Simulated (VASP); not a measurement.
Method: modified Becke-Johnson potential (mBJ), VASP's LDA PAW potentials (set 64) (plane waves; VASP).

A VASP calculation is set up with these files.

### KPOINTS
```
Automatic mesh
0
Gamma
4 5 5
0 0 0
```

File POSCAR:
```
Sn
1.0
  6.5691000748   0.0000000000   0.0000000000
  0.0000000000   4.7535675039   0.0000000000
  0.0000000000   0.0000000000   4.5082191773
Sn
4
direct
  0.9949047250   0.0000000000   0.0000000000
  0.2550952750   0.0000000000   0.5000000000
  0.4949047250   0.5000000000   0.5000000000
  0.7550952750   0.5000000000   0.0000000000
```

### INCAR
```
ALGO  =  Normal
EDIFF  =  1E-6
ENCUT  =  400
ISIF  =  0
ISMEAR  =  0
LASPH  =  .TRUE.
LCHARG  =  .FALSE.
LMAXMIX  =  4
LMIXTAU  =  .TRUE.
LORBIT  =  11
LREAL  =  .FALSE.
LWAVE  =  .FALSE.
METAGGA  =  MBJ
NELM  =  200
PREC  =  Accurate
SIGMA  =  0.05
SYSTEM  =  Sn
```

KPOINTS_OPT:
```
k-points along high-symmetry lines
15
Line-mode
Reciprocal
  0.000000   0.000000   0.000000 ! GAMMA
  0.500000   0.500000   0.000000 ! S

  0.000000   0.000000   0.000000 ! GAMMA
  0.000000   0.000000   0.500000 ! Z

  0.000000   0.000000   0.000000 ! GAMMA
  0.500000   0.000000   0.000000 ! X

  0.000000   0.000000   0.000000 ! GAMMA
  0.000000   0.500000   0.000000 ! Y

  0.000000   0.000000   0.000000 ! GAMMA
  0.500000   0.000000   0.500000 ! U

  0.000000   0.000000   0.000000 ! GAMMA
  0.000000   0.500000   0.500000 ! T

  0.500000   0.500000   0.000000 ! S
  0.500000   0.500000   0.500000 ! R

  0.000000   0.000000   0.500000 ! Z
  0.500000   0.500000   0.500000 ! R
```

POTCAR, in this order: Sn_d (LDA.64 set). Program: vasp_std. Read from the step before: WAVECAR.

The resulting files:

File OUTCAR:
```
 ion  position               nearest neighbor table
   1  0.995  0.000  0.000-   2 2.83   2 2.83   4 2.85   4 2.85
   2  0.255  0.000  0.500-   1 2.83   1 2.83   3 2.85   3 2.85
   3  0.495  0.500  0.500-   4 2.83   4 2.83   2 2.85   2 2.85
   4  0.755  0.500  0.000-   3 2.83   3 2.83   1 2.85   1 2.85
  LATTYP: Found a simple orthorhombic cell.
 ALAT       =     4.5082191773
 B/A-ratio  =     1.0544224486
 C/A-ratio  =     1.4571385766
 Subroutine PRICEL returns following result:
  LATTYP: Found a body centered orthorhombic cell.
 ALAT       =     4.5082191773
 B/A-ratio  =     1.0544224486
 C/A-ratio  =     1.4571385766
 Subroutine GETGRP returns: Found  8 space group operations
The static configuration has the point symmetry C_2v.
 The point group associated with its full space group is D_2h.
The dynamic configuration has the point symmetry C_2v.
 Subroutine INISYM returns: Found  8 space group operations
 Subroutine IBZKPT returns following result:
 Found     27 irreducible k-points:

 Following reciprocal coordinates:
            Coordinates               Weight
  0.000000  0.000000  0.000000      1.000000
...
```

**OSZICAR**
```
       N       E                     dE             d eps       ncg     rms          rms(c)
DAV:   1    -0.316754999001E+03   -0.31675E+03   -0.33377E+00  2410   0.209E+01    0.175E+00
DAV:   2    -0.316977988827E+03   -0.22299E+00   -0.15422E+00  1784   0.734E+00    0.219E+00
DAV:   3    -0.316846218755E+03    0.13177E+00   -0.93076E-02  2665   0.171E+00    0.209E+00
DAV:   4    -0.315884338525E+03    0.96188E+00   -0.88624E-01  2025   0.742E+00    0.540E-01
DAV:   5    -0.315887991089E+03   -0.36526E-02   -0.63068E-01  1999   0.619E+00    0.502E-01
DAV:   6    -0.315553185269E+03    0.33481E+00   -0.14275E-01  1798   0.323E+00    0.314E-01
DAV:   7    -0.315578883423E+03   -0.25698E-01   -0.57726E-03  1810   0.639E-01    0.234E-01
DAV:   8    -0.315579512505E+03   -0.62908E-03   -0.24606E-04  2855   0.785E-02    0.239E-01
DAV:   9    -0.315534992294E+03    0.44520E-01   -0.68687E-04  1799   0.185E-01    0.237E-01
DAV:  10    -0.315552149632E+03   -0.17157E-01   -0.60706E-03  2410   0.898E-01    0.844E-02
DAV:  11    -0.315544277881E+03    0.78718E-02   -0.32771E-04  1973   0.162E-01    0.784E-02
DAV:  12    -0.315543987815E+03    0.29007E-03   -0.59117E-05  2049   0.483E-02    0.759E-02
DAV:  13    -0.315555948784E+03   -0.11961E-01   -0.68698E-05  2117   0.757E-02    0.698E-02
DAV:  14    -0.315535121060E+03    0.20828E-01   -0.83319E-04  1787   0.121E-01    0.761E-02
DAV:  15    -0.315533207434E+03    0.19136E-02   -0.37213E-05  1747   0.352E-02    0.753E-02
DAV:  16    -0.315533676459E+03   -0.46903E-03   -0.15327E-06  1429   0.888E-03    0.743E-02
DAV:  17    -0.315533404209E+03    0.27225E-03   -0.36143E-06  1369   0.790E-03    0.739E-02
DAV:  18    -0.315536844045E+03   -0.34398E-02   -0.90677E-06  1556   0.121E-02    0.671E-02
DAV:  19    -0.315537975498E+03   -0.11315E-02   -0.31637E-06  1414   0.179E-02    0.643E-02
DAV:  20    -0.315538840997E+03   -0.86550E-03   -0.60972E-07   912   0.747E-03    0.631E-02
DAV:  21    -0.315540400280E+03   -0.15593E-02   -0.64438E-06  1384   0.184E-02    0.552E-02
DAV:  22    -0.315541060082E+03   -0.65980E-03   -0.35409E-06  1614   0.155E-02    0.481E-02
DAV:  23    -0.315541914503E+03   -0.85442E-03   -0.19174E-06  1076   0.163E-02    0.441E-02
DAV:  24    -0.315541373996E+03    0.54051E-03   -0.30324E-06  1528   0.154E-02    0.384E-02
DAV:  25    -0.315540681790E+03    0.69221E-03   -0.44041E-06  1432   0.154E-02    0.296E-02
DAV:  26    -0.315540263500E+03    0.41829E-03   -0.92649E-06  1804   0.264E-02    0.203E-02
DAV:  27    -0.315540141874E+03    0.12163E-03   -0.11574E-05  1667   0.279E-02    0.876E-03
DAV:  28    -0.315541051580E+03   -0.90971E-03   -0.56311E-06  1784   0.218E-02    0.266E-03
DAV:  29    -0.315540710704E+03    0.34088E-03   -0.57562E-07   905   0.645E-03    0.201E-03
DAV:  30    -0.315540505743E+03    0.20496E-03   -0.19084E-07   903   0.404E-03    0.147E-03
DAV:  31    -0.315540827388E+03   -0.32165E-03   -0.83040E-08   903   0.348E-03    0.150E-03
DAV:  32    -0.315540712977E+03    0.11441E-03   -0.38462E-08   901   0.160E-03    0.142E-03
DAV:  33    -0.315540849012E+03   -0.13604E-03   -0.55354E-08   900   0.295E-03    0.158E-03
DAV:  34    -0.315540790385E+03    0.58627E-04   -0.29448E-08   897   0.115E-03    0.121E-03
DAV:  35    -0.315540791722E+03   -0.13366E-05   -0.29324E-08   897   0.160E-03    0.131E-03
DAV:  36    -0.315540488049E+03    0.30367E-03   -0.11592E-07   897   0.329E-03    0.800E-04
DAV:  37    -0.315540278290E+03    0.20976E-03   -0.23400E-08   897   0.113E-03    0.491E-04
DAV:  38    -0.315540059972E+03    0.21832E-03   -0.10362E-08   896   0.994E-04    0.182E-04
DAV:  39    -0.315540050216E+03    0.97562E-05   -0.57788E-09   894   0.647E-04    0.796E-05
DAV:  40    -0.315539997068E+03    0.53148E-04   -0.21325E-09   894   0.355E-04    0.807E-05
DAV:  41    -0.315540000141E+03   -0.30733E-05   -0.78256E-10   892   0.207E-04    0.744E-05
DAV:  42    -0.315540000511E+03   -0.36995E-06   -0.21896E-10   891   0.126E-04
   1 F= -.31554000E+03 E0= -.31554000E+03  d E =-.627057E-05
       N       E                     dE             ncg
       N       E                     dE             ncg
       N       E                     dE             ncg
       N       E                     dE             ncg
       N       E                     dE             ncg
```

**OUTCAR**
```
------------------------ aborting loop because EDIFF is reached ----------------------------------------
  volume of cell :      140.78
      direct lattice vectors                 reciprocal lattice vectors
     6.569100075  0.000000000  0.000000000     0.152227853  0.000000000  0.000000000
     0.000000000  4.753567504  0.000000000     0.000000000  0.210368318  0.000000000
     0.000000000  0.000000000  4.508219177     0.000000000  0.000000000  0.221817077
 POSITION                                       TOTAL-FORCE (eV/Angst)
 -----------------------------------------------------------------------------------
      6.53563      0.00000      0.00000         0.268837     -0.000000     -0.000000
      1.67575      0.00000      2.25411        -0.268837      0.000000      0.000000
      3.25108      2.37678      2.25411         0.268837      0.000000     -0.000000
      4.96030      2.37678      0.00000        -0.268837      0.000000      0.000000
 -----------------------------------------------------------------------------------
    total drift:                                0.000000      0.000000      0.000000
  FREE ENERGIE OF THE ION-ELECTRON SYSTEM (eV)
  ---------------------------------------------------
  free  energy   TOTEN  =      -315.5400005109 eV

  energy  without entropy=     -315.5399942404  energy(sigma->0) =     -315.53999738

     CMBJ =    1.0000

     CMBJA=   -0.0120

     CMBJB=    1.0230

     CMBJE=    0.5000

    CMBJ =    1.1937

 total charge

# of ion       s       p       d       tot
------------------------------------------
    1        1.050   1.224   9.958  12.232
    2        1.050   1.224   9.958  12.232
    3        1.050   1.224   9.958  12.232
    4        1.050   1.224   9.958  12.232
--------------------------------------------------
tot          4.199   4.898  39.833  48.930
```
(Selected blocks of OUTCAR.)

File OUTCAR:
```
 val. band max:        5.4380987694   @ k =   0.0000   0.2000   0.0000

 cond. band min:       5.6589749260   @ k =   0.0000   0.0000   0.0000


 Fermi energy:         5.5518498816

 k-point     1 :       0.0000    0.0000    0.0000
  band No.  band energies     occupation
      1     -16.9118      2.00000
      2     -16.8790      2.00000
      3     -16.8737      2.00000
      4     -16.8467      2.00000
      5     -16.8242      2.00000
      6     -16.7664      2.00000
      7     -16.7663      2.00000
      8     -16.7593      2.00000
      9     -16.7514      2.00000
     10     -16.6242      2.00000
     11     -16.6192      2.00000
     12     -16.5831      2.00000
     13     -16.5449      2.00000
     14     -16.5423      2.00000
     15     -16.5160      2.00000
     16     -16.4973      2.00000
     17     -16.4917      2.00000
     18     -16.4869      2.00000
     19     -16.4666      2.00000
     20     -16.4411      2.00000
     21      -4.9406      2.00000
     22      -2.0070      2.00000
     23      -1.8954      2.00000
     24       2.7831      2.00000
     25       3.3021      2.00000
     26       4.8655      2.00000
     27       5.1623      2.00000
     28       5.3671      2.00000
     29       5.6590      0.00245
     30       6.1907      0.00000
     31       6.9224      0.00000
     32       7.5000      0.00000
     33       7.7071      0.00000

 k-point     2 :       0.2500    0.0000    0.0000
  band No.  band energies     occupation
      1     -16.9067      2.00000
      2     -16.8798      2.00000
      3     -16.8722      2.00000
      4     -16.8481      2.00000
      5     -16.8338      2.00000
      6     -16.8098      2.00000
      7     -16.7487      2.00000
      8     -16.7442      2.00000
      9     -16.6937      2.00000
     10     -16.6741      2.00000
     11     -16.6288      2.00000
     12     -16.5697      2.00000
     13     -16.5553      2.00000
     14     -16.5297      2.00000
     15     -16.5098      2.00000
...
```

mBJ is a potential without an energy functional, so only the levels count. Unless said otherwise, spin-orbit coupling is left out, though it shifts the bands of the heavy elements here.

The compound is Sn in the diamond structure, grey tin, stable below 13 °C. This cell is a strained bulk crystal without vacuum: it is orthorhombic, and its two short edges, equal in the cubic crystal, differ. The band edges printed above are those of the coarse mesh alone. With the k-points along the lines included, the gap closes and the cell is a metal at this level.
